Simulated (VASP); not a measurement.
```
CELL_PARAMETERS angstrom
      4.56336     0.00000     0.00000
      0.00000     4.56336     0.00000
      0.00000     0.00000     2.94673
ATOMIC_POSITIONS crystal
  Ti 0.00000 0.00000 0.00000
  Ti 0.50000 0.50000 0.50000
  O  0.30390 0.30390 0.00000
  O  0.80390 0.19610 0.50000
  O  0.19610 0.80390 0.50000
  O  0.69610 0.69610 0.00000
```

Computed with r2SCAN meta-GGA, VASP's PBE PAW potentials (set 64) (plane waves; VASP). Numerical set-up: 620 eV cut-off, 5×5×8 Γ-centred mesh, Gaussian smearing of 0.050 eV, potentials Ti_sv O.

Task: The starting cell is already compressed, with an internal pressure of about 5 GPa. The ions, cell shape and volume at an external pressure of 10.0 GPa are relaxed. Give the cell that the relaxation ends in.

Result: 
```
CELL_PARAMETERS angstrom
      4.52897     0.00000     0.00000
      0.00000     4.52897     0.00000
      0.00000     0.00000     2.93580
ATOMIC_POSITIONS crystal
  Ti 0.00000 0.00000 0.00000
  Ti 0.50000 0.50000 0.50000
  O  0.30332 0.30332 0.00000
  O  0.80332 0.19668 0.50000
  O  0.19668 0.80332 0.50000
  O  0.69668 0.69668 0.00000
```
Space group P4_2/mnm (136), at a tolerance of 0.03 Å.

Task: How do energy and volume change from the first to the last step?

Result: The energy (σ→0) changes by +8.8 meV/atom and the volume by -1.9 %, in 4 ionic steps.

The compound is TiO2 in the rutile structure. This run relaxes it under an external pressure of 10 GPa. Symmetry was kept, so distortions that lower it aren't found.
